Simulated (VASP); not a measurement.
Method: PBE GGA, VASP's PBE PAW potentials (set 64) (plane waves; VASP).

The input files of a VASP run:

**INCAR**
```
# general
SYSTEM     = MgC62
PREC       = Normal
ENCUT      = 400
LREAL      = Auto
LASPH      = .True.
ISYM       = 0
NELECT     = 251.0

# electronic loop
EDIFF      = 1E-6
NELM       = 100
NELMIN     = 4
ALGO       = Fast

# smearing
ISMEAR     = 0   # Gaussian
SIGMA      = 0.05   # width (eV)

# functional
GGA        = PE

# spin
ISPIN      = 2
MAGMOM     = 63*0.0159
NUPDOWN    = 1

# output
LWAVE      = .True.
LCHARG     = .False.
LORBIT     = 11   # lm-projected

# other
LHYPERFINE = .True.
```

File POSCAR:
```
MgC62
1
    7.1465551589     0.0000000000     0.0000000000
    0.0000000000     7.1465551589     0.0000000000
    0.0000000000     0.0000000000     7.1465551589
C Mg
62 1
Direct
  0.4993907242   0.9994159214   0.9991241101
  0.6209527166   0.1280371327   0.1277023880
  0.7474222399   0.2527371106   0.0021941817
  0.8721082705   0.3792189287   0.1277160037
  0.7474044313   0.0025135748   0.2523880781
  0.8721169039   0.1280212117   0.3788576791
  0.9987605839   0.0013693369   0.0010765287
  0.1223001367   0.1268766516   0.1265629761
  0.2469572501   0.2503107467   0.9989938253
  0.3722335188   0.3745344587   0.1242548821
  0.4996149063   0.5005273239   0.9999995068
  0.6255992353   0.6279000333   0.1242538980
  0.7498054286   0.7531797887   0.9989751907
  0.8732623927   0.8778452545   0.1265498702
  0.2469208275   0.9992664434   0.2500168018
  0.3722300615   0.1245072527   0.3742217215
  0.4849644481   0.2392503786   0.2390200984
  0.7608673522   0.5151698369   0.2389989731
  0.8756285076   0.6279271445   0.3742037727
  0.4996074464   0.0002624304   0.5002201836
  0.6255914982   0.1245294415   0.6275860657
  0.7608754666   0.2392117716   0.5148861251
  0.8755658837   0.3745445830   0.6275708564
  0.7498554706   0.9992869977   0.7528836318
  0.8732864804   0.1268741483   0.8775036453
  0.0007069582   0.5007432943   0.9991243738
  0.1227302808   0.6264496536   0.1231878254
  0.2503259860   0.7498256299   0.9985414243
  0.3737045113   0.8774099099   0.1231998465
  0.9976181388   0.2527418904   0.2523974908
  0.1236033565   0.3762283904   0.3759472229
  0.2479037151   0.5021888640   0.2485630371
  0.3626446254   0.6374781054   0.3612071252
  0.4979269027   0.7522136977   0.2485677417
  0.6239044635   0.8765369852   0.3759407912
  0.0007335677   0.9994008569   0.5004637240
  0.1227301645   0.1234922753   0.6260934925
  0.2478895634   0.2488104391   0.5019139870
  0.3627254651   0.3614762027   0.6370866211
  0.6386609268   0.6374721041   0.6370775876
  0.7513350904   0.7522677529   0.5019072921
  0.8766741535   0.8774350809   0.6261066724
  0.2503131411   0.9988287709   0.7495476409
  0.3737208930   0.1235193819   0.8771039066
  0.4979323413   0.2488185349   0.7519266877
  0.6238949335   0.3762360224   0.8761877298
  0.7512591285   0.5021945098   0.7518919817
  0.8766075208   0.6264166778   0.8770863923
  0.0008569662   0.7532281615   0.2499884294
  0.1228512565   0.8772683329   0.3756950675
  0.9998533764   0.5005229203   0.5002028967
  0.1259536898   0.6239696781   0.6236951801
  0.2514565308   0.7486517212   0.4971899347
  0.3761352652   0.8741789500   0.6236927644
  0.0008640460   0.2503030807   0.7528845070
  0.1228783174   0.3760224565   0.8769436255
  0.2514879904   0.4974589981   0.7483714690
  0.3761715886   0.6239866574   0.8738646614
  0.5026799250   0.7486691629   0.7483396048
  0.6241293148   0.8772835162   0.8769390759
  0.0012885892   0.7498129214   0.7495380969
  0.1248056559   0.8753126116   0.8750441734
  0.5618014782   0.4383828981   0.4379799245
```

File KPOINTS:
```
Automatic mesh
0
Gamma
1 1 1
0 0 0
```

POTCAR, in this order: C Mg (PBE.64 set). Program: vasp_gam. Read from the step before: WAVECAR.

Output of the run:

OSZICAR:
```
       N       E                     dE             d eps       ncg     rms          rms(c)
DAV:   1    -0.541931706301E+03   -0.54193E+03   -0.13286E-04   768   0.315E-02    0.628E-02
RMM:   2    -0.541931657393E+03    0.48908E-04   -0.33057E-04   691   0.309E-02    0.595E-02
RMM:   3    -0.541931672897E+03   -0.15504E-04   -0.71163E-05   668   0.197E-02    0.334E-02
RMM:   4    -0.541931666594E+03    0.63033E-05   -0.15649E-05   650   0.749E-03    0.109E-02
RMM:   5    -0.541931666398E+03    0.19599E-06   -0.59065E-06   574   0.444E-03
   1 F= -.54193167E+03 E0= -.54191757E+03  d E =-.281957E-01  mag=     1.0000
```

### OUTCAR
```
------------------------ aborting loop because EDIFF is reached ----------------------------------------
  FORCE on cell =-STRESS in cart. coord.  units (eV):
  Direction    XX          YY          ZZ          XY          YZ          ZX
  --------------------------------------------------------------------------------------
  Total       25.2329052     25.2810712     25.1237251      7.3564475     -7.3061763      7.2697738
  in kB      110.7611837    110.9726110    110.2819316     32.2915190    -32.0708508     31.9110599
  external PRESSURE =     110.6719088 kB  Pullay stress =       0.0000000 kB
  volume of cell :      365.00
      direct lattice vectors                 reciprocal lattice vectors
     7.146555159  0.000000000  0.000000000     0.139927556  0.000000000  0.000000000
     0.000000000  7.146555159  0.000000000     0.000000000  0.139927556  0.000000000
     0.000000000  0.000000000  7.146555159     0.000000000  0.000000000  0.139927556
 POSITION                                       TOTAL-FORCE (eV/Angst)
 -----------------------------------------------------------------------------------
      3.56892      7.14238      7.14030         0.006638      0.003496      0.002623
      4.43767      0.91502      0.91263        -0.005847     -0.002495      0.001605
      5.34149      1.80620      0.01568         0.005226     -0.007516     -0.001513
      6.23257      2.71011      0.91273         0.002841     -0.000802     -0.004031
      5.34137      0.01796      1.80371         0.009483      0.000276     -0.004103
      6.23263      0.91491      2.70753        -0.002244     -0.000394      0.004543
      7.13770      0.00979      0.00769        -0.000193      0.002394     -0.000344
      0.87402      0.90673      0.90449         0.003877      0.003266      0.004058
      1.76489      1.78886      7.13936        -0.003191     -0.001644     -0.000893
      2.66019      2.67663      0.88799         0.001603      0.001531      0.001635
      3.57053      3.57705      7.14655         0.004139     -0.004418     -0.009624
      4.47088      4.48732      0.88799        -0.000832      0.000066     -0.002911
      5.35853      5.38264      7.13923         0.003021      0.003556      0.001002
      6.24082      6.27357      0.90440        -0.006690     -0.004554      0.003580
      1.76463      7.14131      1.78676         0.001691      0.003377     -0.003395
      2.66016      0.88980      2.67440        -0.002122      0.003189     -0.001333
      3.46583      1.70982      1.70817         0.005448     -0.002890     -0.004031
      5.43758      3.68169      1.70802         0.001929     -0.001484      0.003925
      6.25773      4.48752      2.67427        -0.003273     -0.000555     -0.001915
      3.57047      0.00188      3.57485         0.001853     -0.004245     -0.001070
      4.47082      0.88996      4.48508         0.001574      0.002007     -0.000957
      5.43764      1.70954      3.67966         0.000735      0.003259     -0.008161
      6.25728      2.67670      4.48497         0.000097     -0.002433     -0.001604
      5.35888      7.14146      5.38052         0.002560      0.000574      0.001681
      6.24099      0.90671      6.27113        -0.006667      0.005940      0.001197
      0.00505      3.57859      7.14030        -0.000627     -0.006087      0.000243
      0.87710      4.47696      0.88037        -0.003574     -0.002495      0.005303
      1.78897      5.35867      7.13613        -0.001347      0.000431      0.007230
      2.67070      6.27046      0.88045         0.001353      0.002346      0.003470
      7.12953      1.80623      1.80377         0.002136     -0.007801     -0.003226
      0.88334      2.68874      2.68673         0.001282      0.001762     -0.000959
      1.77166      3.58892      1.77637         0.006115     -0.002660     -0.000489
      2.59166      4.55577      2.58139         0.004959     -0.001150      0.007047
      3.55846      5.37574      1.77640         0.004384     -0.004383     -0.000471
      4.45877      6.26422      2.68668        -0.001291     -0.001799      0.000115
      0.00524      7.14227      3.57659        -0.002177      0.005168     -0.008763
      0.87710      0.88254      4.47441        -0.002408      0.004825      0.004661
      1.77156      1.77814      3.58696         0.007944     -0.000658     -0.004859
      2.59224      2.58331      4.55297        -0.005102      0.015526     -0.000235
      4.56423      4.55573      4.55291        -0.015147      0.000849      0.000488
      5.36946      5.37612      3.58691        -0.000640     -0.009329     -0.005723
      6.26520      6.27064      4.47451        -0.009575     -0.002473      0.002165
      1.78888      7.13818      5.35668        -0.004179      0.007473     -0.002663
      2.67082      0.88274      6.26827         0.000973     -0.001204      0.004259
      3.55850      1.77820      5.37369         0.006253      0.000745     -0.007081
      4.45870      2.68879      6.26172        -0.003971      0.003135      0.003452
      5.36891      3.58896      5.37344         0.007297     -0.004773     -0.003550
      6.26472      4.47672      6.26815        -0.004067     -0.001641      0.004744
      0.00612      5.38299      1.78656        -0.000305     -0.003784      0.000398
      0.87796      6.26945      2.68493         0.000851      0.003268     -0.003365
      7.14551      3.57701      3.57473         0.005729     -0.000349      0.000181
      0.90013      4.45923      4.45727        -0.003413      0.005789      0.005035
      1.79705      5.35028      3.55320        -0.000336      0.002672      0.005449
      2.68807      6.24737      4.45725        -0.002679      0.002285      0.004693
      0.00617      1.78880      5.38053        -0.000673     -0.002033     -0.000674
      0.87816      2.68727      6.26713        -0.001328     -0.000941      0.004012
      1.79727      3.55512      5.34828        -0.000954      0.001569     -0.003926
      2.68833      4.45936      6.24512        -0.007316      0.004298      0.003896
      3.59243      5.35041      5.34805        -0.005946      0.000056      0.003105
      4.46037      6.26956      6.26709         0.000791     -0.002065      0.002737
      0.00921      5.35858      5.35662        -0.003536      0.003468     -0.000937
      0.89193      6.25547      6.25355         0.006179     -0.002829     -0.007076
      4.01495      3.13293      3.13005         0.002692     -0.006709      0.001350
 -----------------------------------------------------------------------------------
    total drift:                               -0.046097      0.060328      0.019408
  FREE ENERGIE OF THE ION-ELECTRON SYSTEM (eV)
  ---------------------------------------------------
  free  energy   TOTEN  =      -541.9316663976 eV

  energy  without entropy=     -541.9034707162  energy(sigma->0) =     -541.91756856

 total charge

# of ion       s       p       d       tot
------------------------------------------
    1        0.838   1.771   0.000   2.609
    2        0.828   1.761   0.000   2.589
    3        0.827   1.755   0.000   2.582
    4        0.828   1.761   0.000   2.589
    5        0.827   1.755   0.000   2.582
    6        0.828   1.761   0.000   2.589
    7        0.829   1.759   0.000   2.587
    8        0.828   1.758   0.000   2.586
    9        0.832   1.762   0.000   2.594
   10        0.828   1.763   0.000   2.591
   11        0.827   1.761   0.000   2.587
   12        0.828   1.763   0.000   2.592
   13        0.832   1.762   0.000   2.594
   14        0.828   1.759   0.000   2.586
   15        0.832   1.762   0.000   2.594
   16        0.828   1.764   0.000   2.592
   17        0.842   1.806   0.000   2.648
   18        0.841   1.807   0.000   2.648
   19        0.828   1.763   0.000   2.592
   20        0.827   1.761   0.000   2.587
   21        0.828   1.763   0.000   2.592
...
```
(Selected blocks of OUTCAR.)

**OUTCAR**
```
 val. band max:       11.3070756971   @ k =   0.0000   0.0000   0.0000

 cond. band min:      11.3092875760   @ k =   0.0000   0.0000   0.0000


 Fermi energy:        11.3081816365

 spin component 1

 k-point     1 :       0.0000    0.0000    0.0000
  band No.  band energies     occupation
      1     -11.9512      1.00000
      2      -9.8010      1.00000
      3      -9.7994      1.00000
      4      -9.7982      1.00000
      5      -9.7978      1.00000
      6      -9.5190      1.00000
      7      -9.2220      1.00000
      8      -7.6866      1.00000
      9      -7.6853      1.00000
     10      -7.6573      1.00000
     11      -7.6222      1.00000
     12      -7.6219      1.00000
     13      -7.6056      1.00000
     14      -7.6050      1.00000
     15      -7.4281      1.00000
     16      -7.3371      1.00000
     17      -7.3357      1.00000
     18      -7.1298      1.00000
     19      -6.8102      1.00000
     20      -6.2100      1.00000
     21      -6.2095      1.00000
     22      -5.9565      1.00000
     23      -4.6455      1.00000
     24      -3.8703      1.00000
     25      -3.8505      1.00000
     26      -3.7657      1.00000
     27      -3.7648      1.00000
     28      -3.2747      1.00000
     29      -3.2741      1.00000
     30      -3.2719      1.00000
     31      -3.2580      1.00000
     32      -3.2578      1.00000
     33      -3.1306      1.00000
     34      -2.7041      1.00000
     35      -2.6219      1.00000
     36      -2.6215      1.00000
     37      -2.5680      1.00000
     38      -2.5676      1.00000
     39      -2.5406      1.00000
     40      -2.3294      1.00000
     41      -2.3282      1.00000
     42      -2.2751      1.00000
     43      -2.2734      1.00000
     44      -0.7113      1.00000
     45       0.1475      1.00000
     46       0.5755      1.00000
     47       0.5760      1.00000
     48       0.6059      1.00000
     49       0.6144      1.00000
...
```

At this cut-off the stress carries a Pulay error, which pulls relaxed volumes low. The cell is charged, with a uniform compensating background.  The supercell is sampled at Γ alone, which is coarse: total energies, pressure and levels can be off, energies of defects by several tenths of an eV.

The cell is a supercell with a defect, built from C (diamond): Mg_C-vac_C, charge -1. The "val. band max" and "cond. band min" are two nearly degenerate spin-up defect levels that share one electron through the smearing, so their spacing is no band gap of diamond, and a Jahn–Teller distorted state with one level full and the other empty isn't resolved here.
